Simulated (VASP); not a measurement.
# TlCoF4 (P4/mmm) in VASP: single point with PBE

Aim: the single point of TlCoF4 with PBE.

Program: VASP 6.6.1. These are calculated values, not measurements. Logs are shortened: lines on timing, memory, paths and dates and some standing lists are left out, and cuts for length are marked.

## (1) The crystal as given

Symmetry: P4/mmm, No. 123, tetragonal system. The conventional cell has a = 3.620 Å, b = 3.620 Å, c = 6.388 Å, α = 90.00°, β = 90.00°, γ = 90.00°. Tl (site symmetry 4/mmm) is surrounded by 8 F at 2.91 Å. Co (site symmetry 4/mmm) has 6 F at 1.81 to 1.82 Å as nearest neighbours. Around F (site symmetry mmm) lie 2 Co at 1.81 Å. F (site symmetry 4mm) has 1 Co at 1.82 Å as nearest neighbours.

The cell was built by a generator and needn't be a form met in nature.

## (2) Single point, PBE

Contents of INCAR:

```
ALGO = Fast ; EDIFF = 1E-6
ENCUT = 520 ; GGA = PE
ISIF = 2 ; ISMEAR = -1
LASPH = T ; LCHARG = F
LREAL = F ; LWAVE = F
NBANDS = 34 ; NELM = 100
PREC = Accurate ; SIGMA = 0.0374
```

Contents of KPOINTS:

```
k-points
0
Gamma
  9 9 6
```

Contents of POSCAR:

```
TlCoF4
1.0
    3.6204294000      0.0000000000      0.0000000000
    0.0000000000      3.6204294000      0.0000000000
    0.0000000000      0.0000000000      6.3884027000
Tl Co F
1 1 4
Direct
    0.0000000000      0.0000000000      0.0000000000
    0.5000000000      0.5000000000      0.5000000000
    0.5000000000      0.0000000000      0.5000000000
    0.0000000000      0.5000000000      0.5000000000
    0.5000000000      0.5000000000      0.2150000000
    0.5000000000      0.5000000000      0.7850000000
```

Potentials or basis: VASP PAW PBE potentials, release 64 (Tl_d, Co, F).

Started as:

```bash
$ cat potpaw_PBE.64/Tl_d/POTCAR potpaw_PBE.64/Co/POTCAR potpaw_PBE.64/F/POTCAR > POTCAR
$ mpirun -np 1 vasp_std > vasp.out
```

OUTCAR:

```text
EDIFF = 1E-6
   ENCUT = 520
   GGA = PE
   ISIF = 2
   ISMEAR = -1
   LASPH = T
   LREAL = F
   NELM = 100
   PREC = Accurate

 ion  position               nearest neighbor table
   1  0.000  0.000  0.000-   5 2.91   6 2.91   5 2.91   6 2.91   5 2.91   6 2.91   5 2.91   6 2.91

   2  0.500  0.500  0.500-   3 1.81   4 1.81   3 1.81   4 1.81   5 1.82   6 1.82
   3  0.500  0.000  0.500-   2 1.81   2 1.81
   4  0.000  0.500  0.500-   2 1.81   2 1.81
   5  0.500  0.500  0.215-   2 1.82   1 2.91   1 2.91   1 2.91   1 2.91
   6  0.500  0.500  0.785-   2 1.82   1 2.91   1 2.91   1 2.91   1 2.91

  LATTYP: Found a simple tetragonal cell.
 ALAT       =     3.6204294000
 C/A-ratio  =     1.7645428191

  Lattice vectors:

 A1 = (   3.6204294000,   0.0000000000,   0.0000000000)
 A2 = (   0.0000000000,   3.6204294000,   0.0000000000)
 A3 = (   0.0000000000,   0.0000000000,   6.3884027000)

Analysis of symmetry for initial positions (statically):
=====================================================================
 Subroutine PRICEL returns:
 Original cell was already a primitive cell.

 Routine SETGRP: Setting up the symmetry group for a
 simple tetragonal supercell.

 Subroutine GETGRP returns: Found 16 space group operations
 (whereof 16 operations were pure point group operations)
 out of a pool of 16 trial point group operations.

The static configuration has the point symmetry D_4h.

Analysis of symmetry for dynamics (positions and initial velocities):
=====================================================================
 Subroutine PRICEL returns:
 Original cell was already a primitive cell.

 Routine SETGRP: Setting up the symmetry group for a
 simple tetragonal supercell.

 Subroutine GETGRP returns: Found 16 space group operations
 (whereof 16 operations were pure point group operations)
 out of a pool of 16 trial point group operations.

The dynamic configuration has the point symmetry D_4h.

 Subroutine INISYM returns: Found 16 space group operations
 (whereof 16 operations are pure point group operations),
 and found     1 'primitive' translations

----------------------------------------------------------------------------------------

                                     Primitive cell

  volume of cell :      83.7360

  direct lattice vectors                    reciprocal lattice vectors
     3.620429400  0.000000000  0.000000000     0.276210330  0.000000000  0.000000000
     0.000000000  3.620429400  0.000000000     0.000000000  0.276210330  0.000000000
     0.000000000  0.000000000  6.388402700     0.000000000  0.000000000  0.156533651

  length of vectors
     3.620429400  3.620429400  6.388402700     0.276210330  0.276210330  0.156533651

  position of ions in fractional coordinates (direct lattice)
     0.000000000  0.000000000  0.000000000
     0.500000000  0.500000000  0.500000000
     0.500000000  0.000000000  0.500000000
     0.000000000  0.500000000  0.500000000
     0.500000000  0.500000000  0.215000000
     0.500000000  0.500000000  0.785000000

  ion indices of the primitive-cell ions
   primitive index   ion index
                 1           1
                 2           2
                 3           3
                 4           4
                 5           5
                 6           6

----------------------------------------------------------------------------------------

 KPOINTS: k-points

Automatic generation of k-mesh.
 Grid dimensions read from file:
 generate k-points for:    9    9    6

 Generating k-lattice:

  Cartesian coordinates                     Fractional coordinates (reciprocal lattice)
     0.030690037  0.000000000  0.000000000     0.111111111  0.000000000  0.000000000
     0.000000000  0.030690037  0.000000000     0.000000000  0.111111111  0.000000000
     0.000000000  0.000000000  0.026088942     0.000000000  0.000000000  0.166666667

  Length of vectors
     0.030690037  0.030690037  0.026088942

  Shift w.r.t. Gamma in fractional coordinates (k-lattice)
     0.000000000  0.000000000  0.000000000

 Subroutine IBZKPT returns following result:
 ===========================================

 Found     60 irreducible k-points:

 Following reciprocal coordinates:
            Coordinates               Weight
  0.000000  0.000000  0.000000      1.000000
  0.111111  0.000000  0.000000      4.000000
  0.222222  0.000000  0.000000      4.000000
  0.333333  0.000000  0.000000      4.000000
  0.444444  0.000000  0.000000      4.000000
  0.111111  0.111111  0.000000      4.000000
[... 16 lines left out ...]
  0.333333  0.111111  0.166667     16.000000
  0.444444  0.111111  0.166667     16.000000
 [... further k-points ...]
   k-points           NKPTS =     60   k-points in BZ     NKDIM =     60   number of bands    NBANDS=     34
   number of dos      NEDOS =    301   number of ions     NIONS =      6
   total plane-waves  NPLWV =  37632
   dimension x,y,z NGX =    28 NGY =   28 NGZ =   48
   dimension x,y,z NGXF=    56 NGYF=   56 NGZF=   96
   ions per type =               1   1   4
   NGX,Y,Z   is equivalent  to a cutoff of  12.86, 12.86, 12.49 a.u.
   NGXF,Y,Z  is equivalent  to a cutoff of  25.71, 25.71, 24.98 a.u.
 SYSTEM =  unknown system
   PREC   = accura    normal or accurate (medium, high low for compatibility)
   ISTART =      0    job   : 0-new  1-cont  2-samecut
   ICHARG =      2    charge: 1-file 2-atom 10-const
   ISPIN  =      1    spin polarized calculation?
   LNONCOLLINEAR =      F non collinear calculations
   LSORBIT =      F    spin-orbit coupling
   LASPH  =      T    aspherical Exc in radial PAW
   ENCUT  =  520.0 eV  38.22 Ry    6.18 a.u.   6.73  6.73 11.88*2*pi/ulx,y,z
   NELM   =    100;   NELMIN=  2; NELMDL= -5     # of ELM steps
   EDIFF  = 0.1E-05   stopping-criterion for ELM
   LREAL  =      F    real-space projection
   EDIFFG = 0.1E-04   stopping-criterion for IOM
   NSW    =      0    number of steps for IOM
   IBRION =     -1    ionic relax: 0-MD 1-quasi-New 2-CG
   NFREE  =      0    steps in history (QN), initial steepest desc. (CG)
   ISIF   =      2    stress and relaxation
   ISYM   =      2    0-nonsym 1-usesym 2-fastsym
   POTIM  = 0.5000    time-step for ionic-motion
   TEBEG  =    0.0;   TEEND  =   0.0 temperature during run
   PSTRESS=    0.0 pullay stress
   NELECT =      50.0000    total number of electrons
   NUPDOWN=      -1.0000    fix difference up-down
   EMIN   =  10.00;   EMAX   =-10.00  energy-range for DOS
   EFERMI =   0.00;   METHOD = LEGACY
   ISMEAR =    -1;   SIGMA  =   0.04  broadening in eV -4-tet -1-fermi 0-gaus
   EFERMI_NEDOS =   21; number of points for ismear=-14 and -15
   IALGO  =     68    algorithm
   IMIX   =      4    mixing-type and parameters
     AMIX     =   0.40;   BMIX     =  1.00
     AMIX_MAG =   1.60;   BMIX_MAG =  1.00
  volume/ion in A,a.u.               =      13.96        94.18
  Fermi-wavevector in a.u.,A,eV,Ry     =   1.378565  2.605111 25.857088  1.900442
  Thomas-Fermi vector in A             =   2.503615
   LORBIT       =      0    0 simple, 1 ext, 2 COOP (PROOUT), +10 PAW based schemes
   GGA     = PE    functional components
   LHFCALC =     F    Hartree Fock is set to
   AEXX    =    0.0000 exact exchange contribution
   IVDW    =     0    specifies the selected vdW correction
   LEPSILON=     F    determine dielectric tensor
   LRPA    =     F    only Hartree local field effects (RPA)
 non-spin polarized calculation
 RMM-DIIS sequential band-by-band and
  energy-cutoff  :      520.00
  volume of cell :       83.74
 maximum number of plane-waves:      2270
 NGX is ok and might be reduce to    28
   NGX = 13   NGY = 13   NGZ = 23

 number of electron      50.0000006 magnetization

 Free energy of the ion-electron system (eV)
  ---------------------------------------------------
  ext. energy  EPLUGINS =         0.00000000
  ---------------------------------------------------
  free energy    TOTEN  =       -26.78848397 eV

  energy without entropy =      -26.76712717  energy(sigma->0) =      -26.77780557

 E-fermi :   2.4469     XC(G=0):  -9.9084

 val. band max:        2.4465394421   @ k =   0.4444   0.1111   0.3333
 cond. band min:       2.4509000355   @ k =   0.2222   0.0000   0.5000
 fundamental gap:      0.0043605933
 Fermi energy:         2.4469395372

 k-point     1 :       0.0000    0.0000    0.0000
  band No.  band energies     occupation
      1     -21.4218      2.00000
      2     -20.5486      2.00000
      3     -19.8690      2.00000
      4     -19.7118      2.00000
      5      -7.4694      2.00000
      6      -7.3334      2.00000
[... 26 lines left out ...]
     33      15.3290      0.00000
     34      16.7347      0.00000

 k-point     2 :       0.1111    0.0000    0.0000
  band No.  band energies     occupation
      1     -21.3824      2.00000
      2     -20.5553      2.00000
      3     -19.8688      2.00000
      4     -19.7093      2.00000
      5      -7.4475      2.00000
      6      -7.3152      2.00000
[... 26 lines left out ...]
     33      15.6870      0.00000
     34      16.5246      0.00000

 k-point     3 :       0.2222    0.0000    0.0000
  band No.  band energies     occupation
      1     -21.2757      2.00000
      2     -20.5767      2.00000
      3     -19.8689      2.00000
      4     -19.7021      2.00000
      5      -7.4108      2.00000
      6      -7.2515      2.00000
[... 26 lines left out ...]
     33      15.6473      0.00000
     34      16.1870      0.00000

 k-point     4 :       0.3333    0.0000    0.0000
  band No.  band energies     occupation
      1     -21.1363      2.00000
      2     -20.6164      2.00000
      3     -19.8702      2.00000
      4     -19.6938      2.00000
      5      -7.3886      2.00000
      6      -7.2059      2.00000
[... 26 lines left out ...]
     33      15.3687      0.00000
     34      16.1747      0.00000

 k-point     5 :       0.4444    0.0000    0.0000
  band No.  band energies     occupation
      1     -21.0233      2.00000
      2     -20.6624      2.00000
      3     -19.8719      2.00000
      4     -19.6884      2.00000
      5      -7.3786      2.00000
      6      -7.2208      2.00000
[... 621 lines left out ...]
 k-point    22 :       0.2222    0.1111    0.1667
  band No.  band energies     occupation
      1     -21.2357      2.00000
      2     -20.5794      2.00000
      3     -19.8623      2.00000
      4     -19.7099      2.00000
      5      -7.3736      2.00000
      6      -7.2485      2.00000
[... 26 lines left out ...]
     33      16.0615      0.00000
     34      17.1327      0.00000

 k-point    23 :       0.3333    0.1111    0.1667
  band No.  band energies     occupation
      1     -21.0973      2.00000
      2     -20.6156      2.00000
      3     -19.8635      2.00000
      4     -19.7032      2.00000
      5      -7.3485      2.00000
      6      -7.2132      2.00000
[... 26 lines left out ...]
     33      15.9799      0.00000
     34      17.0839      0.00000

 k-point    24 :       0.4444    0.1111    0.1667
  band No.  band energies     occupation
      1     -20.9844      2.00000
      2     -20.6597      2.00000
      3     -19.8655      2.00000
      4     -19.6986      2.00000
      5      -7.3384      2.00000
      6      -7.2297      2.00000
[... 26 lines left out ...]
     33      15.2938      0.00000
     34      17.4365      0.00000

 [... further k-points ...]

------------------------ aborting loop because EDIFF is reached ----------------------------------------

  FORCE on cell =-STRESS in cart. coord.  units (eV):
  Direction    XX          YY          ZZ          XY          YZ          ZX
  --------------------------------------------------------------------------------------
  -------------------------------------------------------------------------------------
  Total        5.0784945      5.0784945      2.2178192      0.0000000      0.0000000     -0.0000000
  in kB       97.1702056     97.1702056     42.4350060      0.0000000      0.0000000     -0.0000000
  external PRESSURE =      78.9251390 kB  Pullay stress =       0.0000000 kB

 VOLUME and BASIS-vectors are now :
 -----------------------------------------------------------------------------
  energy-cutoff  :      520.00
  volume of cell :       83.74
      direct lattice vectors                 reciprocal lattice vectors
     3.620429400  0.000000000  0.000000000     0.276210330  0.000000000  0.000000000
     0.000000000  3.620429400  0.000000000     0.000000000  0.276210330  0.000000000
     0.000000000  0.000000000  6.388402700     0.000000000  0.000000000  0.156533651

 POSITION                                       TOTAL-FORCE (eV/Angst)
 -----------------------------------------------------------------------------------
      0.00000      0.00000      0.00000         0.000000      0.000000      0.000000
      1.81021      1.81021      3.19420         0.000000      0.000000      0.000000
      1.81021      0.00000      3.19420         0.000000      0.000000      0.000000
      0.00000      1.81021      3.19420         0.000000      0.000000      0.000000
      1.81021      1.81021      1.37351         0.000000      0.000000     -0.444980
      1.81021      1.81021      5.01490         0.000000     -0.000000      0.444980
 -----------------------------------------------------------------------------------
    total drift:                                0.000000      0.000000      0.000000

  FREE ENERGIE OF THE ION-ELECTRON SYSTEM (eV)
  ---------------------------------------------------
  free  energy   TOTEN  =       -26.7884839736 eV

  energy  without entropy=      -26.7671271670  energy(sigma->0) =      -26.77780557
```

Wall time 85 s (1 thread of Intel Xeon Platinum 8559C (Emerald Rapids), shared host); peak memory 0.28 GiB.

Results:

* Free energy: -26.7885 eV
* Pressure: 7.9 GPa
* Largest force: 0.445 eV/Å
* Band gap on the k mesh: none (metal or under the smearing width)

Forces in eV/Å, atoms in the order of the input:
```
Tl   0.000  0.000  0.000
Co   0.000  0.000  0.000
F    0.000  0.000  0.000
F    0.000  0.000  0.000
F    0.000  0.000 -0.445
F    0.000  0.000  0.445
```

Caveat: the run has no spin polarisation; semilocal functionals often make such compounds metallic where correlation or magnetic order opens a gap, which also shifts bond lengths.
